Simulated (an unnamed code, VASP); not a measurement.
**CdF2 (CdF2 (111), 3 units) in two plane-wave programs**

One calculation is typed for both programs; each brings its own data sets and cutoff. How far apart do they land? The structure shown is the end of the VASP relaxation below.

Method: plane waves, with VASP 6.6.1 beside it; single point at PBE and band structure at PBE, in the unnamed code.

### 1. Set-up

The cell holds 9 atoms: 6 F and 3 Cd. Cell: a = 3.811 Å, b = 3.811 Å, c = 25.780 Å, α = 90.0°, β = 90.0°, γ = 120.0°. It derives from CdF2 (fluorite CdF2). Vacuum lies along c.

### 2. VASP: relaxation, PBE

This run makes the geometry at which the two programs are then compared.

Lines of VASP's logs that name or quote its potential files are left out.

Contents of INCAR:

```
SYSTEM = CdF2
PREC = Normal
ENCUT = 400
EDIFF = 1E-05
NELM = 120
ISMEAR = 0
SIGMA = 0.05
LREAL = .FALSE.
ALGO = Fast
GGA = PE
NBANDS = 48
LORBIT = 11
LWAVE = .FALSE.
LCHARG = .FALSE.
KPAR = 4
IBRION = 2
NSW = 40
ISIF = 2
EDIFFG = -0.03
POTIM = 0.4
MAXMIX = 40
IDIPOL = 3
LDIPOL = .TRUE.
DIPOL = 0.5 0.5 0.5
```

Contents of POSCAR:

```
CdF2
1.0
    3.8113055500      0.0000000000      0.0000000000
   -1.9056527800      3.3006874300      0.0000000000
    0.0000000000      0.0000000000     25.7797948773
F Cd
6 3
Direct
    0.6666666700      0.3333333300      0.3491106133
    0.0000000000      0.0000000000      0.4094663680
    0.3333333300      0.6666666700      0.4698221227
    0.6666666700      0.3333333300      0.5301778773
    0.0000000000      0.0000000000      0.5905336320
    0.3333333300      0.6666666700      0.6508893867
    0.3333333300      0.6666666700      0.3792884906
    0.0000000000      0.0000000000      0.5000000000
    0.6666666700      0.3333333300      0.6207115094
```

Contents of KPOINTS:

```
Automatic mesh
0
Gamma
12 12 1
0 0 0
```

The projector-augmented-wave data sets are F and Cd (PBE family, release 64).

Command:

```console
> mpirun -np 4 vasp_std
```

Numbers of over 12 decimals in the logs are rounded to 6 here.

The log of the run:

```text
[banner, memory and clock lines left out]
running    4 mpi-ranks, on    1 nodes
 distrk:  each k-point on    1 cores,    4 groups
 distr:  one band on    1 cores,    1 groups

 POSCAR found type information on POSCAR F Cd
 POSCAR found :  2 types and       9 ions
 LDA part: xc-table for (Slater+PW92), standard interpolation
 POSCAR, INCAR and KPOINTS ok, starting setup
 FFT: planning ... GRIDC
 FFT: planning ... GRID_SOFT
 FFT: planning ... GRID
 WAVECAR not read
 entering main loop
       N       E                     dE             d eps       ncg     rms          rms(c)
DAV:   1     0.653902604603E+03    0.65390E+03   -0.34122E+04  2000   0.115E+03
DAV:   2     0.274253155053E+02   -0.62648E+03   -0.60416E+03  2248   0.350E+02
DAV:   3    -0.367431490550E+02   -0.64168E+02   -0.63693E+02  2088   0.115E+02
DAV:   4    -0.376627401294E+02   -0.91959E+00   -0.91903E+00  1944   0.151E+01
DAV:   5    -0.376735679806E+02   -0.10828E-01   -0.10827E-01  2144   0.146E+00    0.171E+01
RMM:   6    -0.324039269324E+02    0.52696E+01   -0.19219E+01  1824   0.180E+01    0.136E+01
RMM:   7    -0.323735276499E+02    0.30399E-01   -0.13348E+00  1824   0.497E+00    0.724E+00
RMM:   8    -0.322904174808E+02    0.83110E-01   -0.23333E-01  1824   0.257E+00    0.341E+00
RMM:   9    -0.322873502843E+02    0.30672E-02   -0.61443E-02  1824   0.161E+00    0.369E-01
RMM:  10    -0.322884890429E+02   -0.11388E-02   -0.25322E-02  1824   0.584E-01    0.388E-01
RMM:  11    -0.322893336174E+02   -0.84457E-03   -0.38452E-03  1824   0.350E-01    0.777E-02
RMM:  12    -0.322894710253E+02   -0.13741E-03   -0.97416E-04  1840   0.101E-01    0.462E-02
RMM:  13    -0.322895372388E+02   -0.66214E-04   -0.17411E-04  1783   0.585E-02    0.245E-02
RMM:  14    -0.322895880984E+02   -0.50860E-04   -0.49306E-05  1302   0.194E-02    0.125E-02
RMM:  15    -0.322897204462E+02   -0.13235E-03   -0.18234E-05  1170   0.196E-02    0.155E-02
RMM:  16    -0.322897306320E+02   -0.10186E-04   -0.47654E-06  1006   0.826E-03    0.812E-03
RMM:  17    -0.322897649097E+02   -0.34278E-04   -0.74806E-06  1084   0.131E-02    0.587E-03
RMM:  18    -0.322897718139E+02   -0.69042E-05   -0.18006E-06   968   0.629E-03
   1 F= -.32289772E+02 E0= -.32289772E+02  d E =-.322898E+02
[... from here on, the cycles between the ionic steps are left out ...]
   2 F= -.32299586E+02 E0= -.32299586E+02  d E =-.981453E-02
   3 F= -.32322070E+02 E0= -.32322070E+02  d E =-.322985E-01
   4 F= -.32339865E+02 E0= -.32339865E+02  d E =-.500927E-01
   5 F= -.32348748E+02 E0= -.32348748E+02  d E =-.888300E-02
   6 F= -.32368896E+02 E0= -.32368896E+02  d E =-.290316E-01
   7 F= -.32374616E+02 E0= -.32374616E+02  d E =-.347517E-01
   8 F= -.32377965E+02 E0= -.32377965E+02  d E =-.381009E-01
   9 F= -.32384788E+02 E0= -.32384788E+02  d E =-.682210E-02
  10 F= -.32395544E+02 E0= -.32395544E+02  d E =-.175790E-01
  11 F= -.32395952E+02 E0= -.32395952E+02  d E =-.179870E-01
  12 F= -.32395934E+02 E0= -.32395934E+02  d E =-.179682E-01
 curvature:  -2.89 expect dE=-0.123E-02 dE for cont linesearch -0.828E-04
 ZBRENT: accuracy reached
 trial: gam=-0.03969 g(F)=  0.426E-03 g(S)=  0.000E+00 ort = 0.571E-03 (trialstep = 0.175E+01)
 search vector abs. value=  0.398E-03
 bond charge predicted
       N       E                     dE             d eps       ncg     rms          rms(c)
DAV:   1    -0.323959534639E+02   -0.21770E-04   -0.43172E-01  1840   0.336E+00    0.102E-01
RMM:   2    -0.323961584632E+02   -0.20500E-03   -0.52590E-03  1824   0.379E-01    0.800E-02
RMM:   3    -0.323962204128E+02   -0.61950E-04   -0.50066E-04  1821   0.125E-01    0.407E-02
RMM:   4    -0.323962013228E+02    0.19090E-04   -0.85865E-05  1660   0.465E-02    0.215E-02
RMM:   5    -0.323962167501E+02   -0.15427E-04   -0.67036E-05  1494   0.366E-02    0.145E-02
RMM:   6    -0.323962196005E+02   -0.28504E-05   -0.61347E-06  1075   0.109E-02
  13 F= -.32396220E+02 E0= -.32396220E+02  d E =-.285995E-03
 trial-energy change:   -0.000286  1 .order   -0.000319   -0.000703    0.000065
 step:   1.5969(harm=  1.5969)  dis= 0.00349  next Energy=   -32.396255 (dE=-0.322E-03)
 reached required accuracy - stopping structural energy minimisation
```

Parts of OUTCAR (step 2):

```text
ion  position               nearest neighbor table
   1  0.667  0.333  0.349-   7 2.33   7 2.33   7 2.33
   2  0.000  0.000  0.409-   7 2.33   8 2.33   7 2.33   7 2.33
   3  0.333  0.667  0.470-   8 2.33   7 2.33   8 2.33   8 2.33
   4  0.667  0.333  0.530-   8 2.33   9 2.33   8 2.33   8 2.33
   5  0.000  0.000  0.591-   9 2.33   8 2.33   9 2.33   9 2.33
   6  0.333  0.667  0.651-   9 2.33   9 2.33   9 2.33
   7  0.333  0.667  0.379-   1 2.33   1 2.33   2 2.33   3 2.33   2 2.33   2 2.33   1 2.33
   8  0.000  0.000  0.500-   3 2.33   4 2.33   2 2.33   5 2.33   4 2.33   3 2.33   4 2.33   3 2.33

  LATTYP: Found a hexagonal cell.
 ALAT       =     3.8113055500
 C/A-ratio  =     6.7640325708

 Subroutine GETGRP returns: Found 12 space group operations
 (whereof 12 operations were pure point group operations)

The static configuration has the point symmetry D_3d.

 Found     19 irreducible k-points:

   k-points           NKPTS =     19   k-points in BZ     NKDIM =     19   number of bands    NBANDS=     48

   dimension x,y,z NGX =    20 NGY =   20 NGZ =  126
   dimension x,y,z NGXF=    40 NGYF=   40 NGZF=  252

   ENCUT  =  400.0 eV  29.40 Ry    5.42 a.u.   6.22  6.22 42.04*2*pi/ulx,y,z

   NELECT =      78.0000    total number of electrons

 k-points in reciprocal lattice and weights: Automatic mesh
   0.00000000  0.00000000  0.00000000       0.007
   0.08333333 -0.00000000  0.00000000       0.042
   0.16666667 -0.00000000  0.00000000       0.042
   0.25000000  0.00000000  0.00000000       0.042
   0.33333333 -0.00000000  0.00000000       0.042
   0.41666667 -0.00000000  0.00000000       0.042
   0.50000000  0.00000000  0.00000000       0.021
   0.08333333  0.08333333  0.00000000       0.042
   0.16666667  0.08333333  0.00000000       0.083
[...]
0.33333333  0.25000000  0.00000000       0.083
   0.33333333  0.33333333  0.00000000       0.014

 dipolmoment           0.000000      0.000000     -0.000000 electrons x Angstroem

 average (electrostatic) potential at core
       1 -82.0199       2 -82.4047       3 -82.3931       4 -82.3931       5 -82.4047
       6 -82.0199       7 -43.7827       8 -43.6247       9 -43.7827

 E-fermi :  -5.6327

 k-point     1 :       0.0000    0.0000    0.0000
  band No.  band energies     occupation
    ...
     35      -6.2389      2.00000
     36      -6.1113      2.00000
     37      -6.1110      2.00000
     38      -6.1024      2.00000
     39      -6.1022      2.00000
     40      -2.7066      0.00000
     41      -1.9269      0.00000
     42      -0.5066      0.00000
     43       1.8809      0.00000
     44       2.1068      0.00000
    ...

 k-point     2 :       0.0833   -0.0000    0.0000
  band No.  band energies     occupation
    ...
     35      -6.2312      2.00000
     36      -6.1351      2.00000
     37      -6.1231      2.00000
     38      -6.0982      2.00000
     39      -6.0884      2.00000
     40      -2.4910      0.00000
     41      -1.7692      0.00000
     42      -0.4030      0.00000
     43       1.9743      0.00000
     44       2.1931      0.00000
    ...

 k-point     3 :       0.1667   -0.0000    0.0000
  band No.  band energies     occupation
    ...
     35      -6.2128      2.00000
     36      -6.1917      2.00000
     37      -6.1554      2.00000
     38      -6.0666      2.00000
     39      -6.0484      2.00000
     40      -1.9278      0.00000
     41      -1.3359      0.00000
     42      -0.1071      0.00000
     43       2.2474      0.00000
     44       2.4464      0.00000
    ...

  Total       -9.0818627     -9.0818627     -7.1003055      0.0000000      0.0000000     -0.0000000
  in kB      -44.8670887    -44.8670888    -35.0776097      0.0000001      0.0000000     -0.0000000
  external PRESSURE =     -41.6039291 kB  Pullay stress =       0.0000000 kB

  energy-cutoff  :      400.00
  volume of cell :      324.31
      direct lattice vectors                 reciprocal lattice vectors
     3.811305550  0.000000000  0.000000000     0.262377284  0.151483596  0.000000000
    -1.905652780  3.300687430  0.000000000     0.000000000  0.302967191  0.000000000
     0.000000000  0.000000000 25.779794877     0.000000000  0.000000000  0.038790068

 POSITION                                       TOTAL-FORCE (eV/Angst)
 -----------------------------------------------------------------------------------
      1.90565      1.10023      8.78180         0.000000      0.000000     -0.002129
      0.00000      0.00000     10.45026        -0.000000      0.000000     -0.011444
     -0.00000      2.20046     12.06344        -0.000000      0.000000      0.004032
      1.90565      1.10023     13.71635         0.000000     -0.000000     -0.004032
      1.90565      3.30069     15.32953         0.000000     -0.000000      0.011444
     -0.00000      2.20046     16.99799        -0.000000      0.000000      0.002129
     -0.00000      2.20046      9.62479        -0.000000      0.000000      0.005308
      3.81131      0.00000     12.88990        -0.000000      0.000000      0.000000
      1.90565      1.10023     16.15500        -0.000000      0.000000     -0.005308
 -----------------------------------------------------------------------------------
    total drift:                               -0.000000      0.000000     -0.000000

  FREE ENERGIE OF THE ION-ELECTRON SYSTEM (eV)
  ---------------------------------------------------
  free  energy   TOTEN  =       -32.3962196005 eV

  energy  without entropy=      -32.3962196005  energy(sigma->0) =      -32.39621960

 reached required accuracy - stopping structural energy minimisation

 vacuum level on the upper side and lower side of the slab         2.407         2.407

 total charge
# of ion       s       p       d       tot
------------------------------------------
    1        1.772   4.327   0.000   6.099
    2        1.775   4.348   0.000   6.123
    3        1.774   4.351   0.000   6.125
    4        1.774   4.351   0.000   6.125
    5        1.775   4.348   0.000   6.123
    6        1.772   4.327   0.000   6.099
    7        0.227   0.169   9.665  10.061
    8        0.224   0.178   9.677  10.079
    9        0.227   0.169   9.665  10.061
--------------------------------------------------
tot         11.320  26.568  29.006  66.894

[... 3 further parts left out ...]
```

CONTCAR:

```
CdF2
   1.00000000000000
     3.8113055500000002    0.0000000000000000    0.0000000000000000
    -1.9056527800000000    3.3006874300000000    0.0000000000000000
     0.0000000000000000    0.0000000000000000   25.7797948772999987
  F               Cd
     6     3
Direct
     0.6666666699999979    0.3333333300000021    0.3406467426582334
     0.0000000000000000    0.0000000000000000    0.4053663451614680
     0.3333333300000021    0.6666666699999979    0.4679418212734832
     0.6666666699999979    0.3333333300000021    0.5320581787265167
     1.0000000000000000    1.0000000000000000    0.5946336548385319
     0.3333333300000021    0.6666666699999979    0.6593532573417666
     0.3333333300000021    0.6666666699999979    0.3733463824226554
     1.0000000000000000    0.0000000000000000    0.5000000000000000
     0.6666666699999979    0.3333333300000021    0.6266536175773447
```

### 3. The unnamed code: single point, PBE

The unnamed code runs on its default PAW (the set named soft_2) files.

The same cell, functional, mesh and smearing now go to the unnamed code, which takes its cutoff from its data sets.

Contents of input.yaml:

```yaml
crystal:
  lattice:
    - [3.81130555, 0.0, 0.0]
    - [-1.90565278, 3.30068743, 0.0]
    - [0.0, 0.0, 25.77979488]
  atoms:
    - { symbol: F, position: [0.66666667, 0.33333333, 0.34064674] }
    - { symbol: F, position: [0.0, 0.0, 0.40536635] }
    - { symbol: F, position: [0.33333333, 0.66666667, 0.46794182] }
    - { symbol: F, position: [0.66666667, 0.33333333, 0.53205818] }
    - { symbol: F, position: [0.0, 0.0, 0.59463365] }
    - { symbol: F, position: [0.33333333, 0.66666667, 0.65935326] }
    - { symbol: Cd, position: [0.33333333, 0.66666667, 0.37334638] }
    - { symbol: Cd, position: [0.0, 0.0, 0.5] }
    - { symbol: Cd, position: [0.66666667, 0.33333333, 0.62665362] }
hamiltonian:
  xc: pbe
  pseudopotentials: { kind: paw }
kpoints:
  mp_grid: { grid: [12, 12, 1] }
scf:
  occupations: { method: gaussian, width: 0.05 }
  n_extra_bands: 6
efield:
  axis: 3
  dipole_correction: true
  ramp_width: 0.04
output:
  forces: true
  eigenvalues: true
```

Command:

```console
> dft run input.yaml --threads 4 --pin off --max-ram 9216MiB --backend cpu --events-out ev --progress --plain --runs-dir out
```

The log of the run:

```text
scf.n_extra_bands = 6 over 51 filled bands (N_el = 102.0): the run solves 57 bands
Engine: dft, aarch64-unknown-linux-gnu
Pseudopotentials: kind: paw
Pseudopotential: F, paw, valence charge 7, recommended cutoff 420 eV (normal), F.paw
Pseudopotential: Cd, paw, valence charge 20, recommended cutoff 420 eV (normal), Cd.paw
Functional definition: PBE
  parameter kappa = 0.804
  parameter beta = 0.066725
  exchange = pbe_x(kappa = kappa, mu = beta*pi^2/3)
  correlation = pbe_c(beta = beta)
Crystal: 9 atoms, lattice volume = 324.308 Å³
Basis set: ecut = 420 eV, 6339 PW (Γ), exchange–correlation on 54×54×360 points (8 copies of the dense FFT grid, shifted against one another)
Bands: 57, of which v1, the nominal top of the filled ones, is band 51 counted from 1 (50 counted from 0)
Symmetry: 6 space group operations
k-points: 19 of 144 (time reversal used)
Non-local potential: F, projectors of the file, l = 0: 2, l = 1: 2, l = 2: 1
Non-local potential: Cd, projectors of the file, l = 0: 3, l = 1: 2, l = 2: 2, l = 3: 1
PAW form: soft (Blöchl's): semilocal exchange-correlation on the pseudo side does not see the compensation charge
PAW one-centre angular grid: F, 110 points (default); XC on 64 Gauss nodes
PAW one-centre angular grid: Cd, 590 points (default); XC on 64 Gauss nodes
Initial density: superposition of atomic densities (neutral atoms: chi_scale 0, normalization atom), corrected by the library's trained network
Initial wavefunctions: pseudopotential atomic-orbital guess
Functional: x = pbe(κ = 0.804, μ = 0.219515), c = pbe(β = 0.066725)
SCF iter   1: F=—  HF=-29616.085920 eV  |F-HF|=—  |Δ(HF+E_count)|=         —  Δρ=7.44e-4  dr2=2.15e-3  ethr=1.77e-3  p=0.000 e·Å  D=5.31e-15 V/Å  ΔV_dip=-0.00 eV  dr2_dipole=5.65e-9  V_vac-E_F(+/−)=6.62/6.62 eV  ⟨swp⟩=7.4  Hψ=4448  notcnv=0
efield: sawtooth ramp at fractional position 0.9800 (placed from the atoms, in the widest stretch of the axis that holds none; the zero of the levels goes with the place), width 0.0400; the density the first Hamiltonian is built on has a dipole p = 0.000 e·Å; the dipole correction subtracts the counter field D = 5.31e-15 V/Å, which shifts the + side's vacuum level by -0.00 eV against the − side's; the planar-averaged density in the ramp window peaks in size at 2.3e-6 e/Å³
preconditioner: auto → Resta (q_TF=auto, 2.250 Å⁻¹)  ε∞=2.9  [insulator: Δε(μ)=3.172 eV  Ē_g=13.151 eV  σ=0.050 eV  W_gap=1.00  n_scr=72 (ndim 8)  ℏωp=18.2 eV  f_vac=0.620  D(μ)=0.00/eV (n_scr^D=0)  ε∞_Penn≈2.9  vacuum switching on, ρ_ref=1.3e-2 e/Å³]
SCF iter   2: F=—  HF=-29616.085059 eV  |F-HF|=—  |Δ(HF+E_count)|=   8.60e-4  Δρ=5.25e-4  dr2=7.00e-4  ethr=2.10e-6  p=-0.000 e·Å  D=-1.42e-5 V/Å  ΔV_dip=0.00 eV  dr2_dipole=1.63e-9  V_vac-E_F(+/−)=6.70/6.70 eV  ⟨swp⟩=3.1  Hψ=2681  notcnv=0  defer=16
SCF iter   3: F=—  HF=-29616.085257 eV  |F-HF|=—  |Δ(HF+E_count)|=   1.98e-4  Δρ=2.32e-4  dr2=1.89e-4  ethr=6.87e-7  p=-0.000 e·Å  D=-6.48e-6 V/Å  ΔV_dip=0.00 eV  dr2_dipole=3.04e-10  V_vac-E_F(+/−)=6.75/6.75 eV  ⟨swp⟩=2.0  Hψ=1779  notcnv=0  defer=16
SCF iter   4: F=—  HF=-29616.085506 eV  |F-HF|=—  |Δ(HF+E_count)|=   2.49e-4  Δρ=6.01e-5  dr2=9.14e-6  ethr=1.85e-7  p=0.000 e·Å  D=1.93e-6 V/Å  ΔV_dip=-0.00 eV  dr2_dipole=4.28e-11  V_vac-E_F(+/−)=6.80/6.80 eV  ⟨swp⟩=2.6  Hψ=1492  notcnv=0  defer=16
SCF iter   5: F=—  HF=-29616.085344 eV  |F-HF|=—  |Δ(HF+E_count)|=   1.62e-4  Δρ=3.56e-5  dr2=2.68e-6  ethr=8.96e-9  p=-0.000 e·Å  D=-5.36e-7 V/Å  ΔV_dip=0.00 eV  dr2_dipole=3.99e-12  V_vac-E_F(+/−)=6.80/6.80 eV  ⟨swp⟩=2.0  Hψ=1817  notcnv=0  defer=21
SCF iter   6: F=—  HF=-29616.085344 eV  |F-HF|=—  |Δ(HF+E_count)|=   3.96e-8  Δρ=1.02e-5  dr2=2.78e-7  ethr=2.62e-9  p=-0.000 e·Å  D=-1.97e-7 V/Å  ΔV_dip=0.00 eV  dr2_dipole=6.24e-14  V_vac-E_F(+/−)=6.80/6.80 eV  ⟨swp⟩=2.0  Hψ=1802  notcnv=0  defer=21
SCF iter   7: F=-29616.085345 eV  HF=-29616.085345 eV  |F-HF|=1.49e-8  |Δ(HF+E_count)|=   1.36e-6  Δρ=4.60e-6  dr2=5.49e-8  ethr=9.80e-11  p=-0.000 e·Å  D=-4.88e-7 V/Å  ΔV_dip=0.00 eV  dr2_dipole=2.44e-12  V_vac-E_F(+/−)=6.80/6.80 eV  ⟨swp⟩=12.2  Hψ=4925  notcnv=0
SCF 1 converged in 7 iterations: F = -29616.085345 eV  dr2 = 5.49e-8
  greatest PAW one-centre occupation: 1.000 electrons in one spin orbital (limit 2), on the Cd atom at site 7 (counted from 0), in its partial waves of l = 1
SCF converged after 7 iterations
Free energy (F): -29616.085345 eV
Harris-Foulkes:  -29616.085345 eV  (|F-HF|=1.49e-8)
Internal energy: -29616.085345 eV  (E = F + TS)
E sigma→0 (E₀):  -29616.085345 eV
Fermi energy:    -1.456585 eV
Dipole field:    D = 0.000001 V/Å  (p = 0.000002 e·Å, saw-weighted, corrected)
Work function:   Φ+ = 6.8032 eV   Φ− = 6.8034 eV
Levels:          The Fermi level and band energies are counted from a zero that moves with the ramp; work functions are not
--- Per-component energies (eV) ---
  E_band       = -2400.835684
  E_kinetic    = 2748.125921
  E_local      = -141228.598412  (includes V_loc(G=0)·N_el)
  E_nonlocal   = 551.180462
  E_hartree    = 69415.619649
  E_xc         = -1003.379473
  E_vxc        = -1270.798936  (∫ρ·V_xc dr)
  E_paw        = -13462.142705  (= ΣΔE_a)
  E_vpaw       = -2031.998613  (= ΣTr[D̂ρ^β])
  E_aug_tail   = 0.012311  (compensation charges beyond the density's cutoff)
  E_efield     = 0.000000  (sawtooth field / dipole correction)
  E_vefield    = 0.000000  (∫n·V_field dr)
  E_ewald      = 53363.096903
  E_smearing   = -0.000000  (= −TS)
  E_closure    = 0.000000  (closes the sum)
  Σ components = -29616.085345   (vs F -29616.085345, Δ=0.00e0)
--- Forces (eV/Å), atoms counted from 1 ---
  atom   1  F     -0.00000000    -0.00000000     0.02198760
  atom   2  F      0.00000000     0.00000000    -0.01488563
  atom   3  F     -0.00000000    -0.00000000     0.00773218
  atom   4  F      0.00000000     0.00000000    -0.00773674
  atom   5  F     -0.00000000    -0.00000000     0.01488124
  atom   6  F      0.00000000     0.00000000    -0.02198901
  atom   7  Cd    -0.00000000    -0.00000000     0.02912062
  atom   8  Cd     0.00000000     0.00000000     0.00000442
  atom   9  Cd     0.00000000     0.00000000    -0.02911472
  max |Σ_I F_I| component: 4.01e-8 eV/Å
--- Band table (eV; the first three rows and the last of 19) ---
  k-point 0: bands = [... 47 lower, -3.2835, -3.2835, -3.2774, -3.2774, 0.1297, 0.9107, 2.3252, 4.7172, ... 2 higher]
  k-point 1: bands = [... 47 lower, -3.3114, -3.2987, -3.2726, -3.2641, 0.3438, 1.0670, 2.4280, 4.8105, ... 2 higher]
  k-point 2: bands = [... 47 lower, -3.3703, -3.3332, -3.2413, -3.2244, 0.9063, 1.4993, 2.7224, 5.0832, ... 2 higher]
  k-point 18: bands = [... 47 lower, -3.3065, -3.1752, -3.1624, -3.1624, 4.0100, 4.0100, 4.4604, 7.1635, ... 2 higher]
```

Wall time 9.5 s (4 threads of Arm Neoverse V1, shared host); peak memory 0.84 GiB.

Reading the cycles: dr2 is the Hartree energy of the density residual (eV), the measure of convergence; HF is the Harris–Foulkes estimate of the energy, which meets the free energy F at convergence.

### 4. Side by side

Known differences besides the potentials themselves: the data sets hold 102 valence electrons in the unnamed code (default PAW (the set named soft_2) files) and 78 in VASP; the cutoff is 420 eV in the unnamed code and 400 eV in VASP (PREC = Normal); VASP leaves aspherical gradient terms in its spheres out (LASPH is not set), the unnamed code keeps them. Total energies have different zeros and are not compared.

Compared:

```csv
quantity,unnamed code,VASP,difference
gap on the k mesh (eV),3.173,3.163,+0.010
```

At this near-relaxed geometry the largest component of a force difference is 24 meV/Å. A gap on the mesh is an upper bound, since the band edges may lie between its points.

(Continued in part 2 of 2.)

[Lines on the potential files, build, host, timing and source positions are cut from VASP's logs without a mark.]

[Logs are printed without paths, hosts, clocks, repeated set-up lines and the standing remarks that a program may print on its own settings, such as how far it seeks lower states.]

[Hosts, paths, dates, database ids (printed as entryN), source tags and the programs' standing remarks are cut or masked in the printed files.]
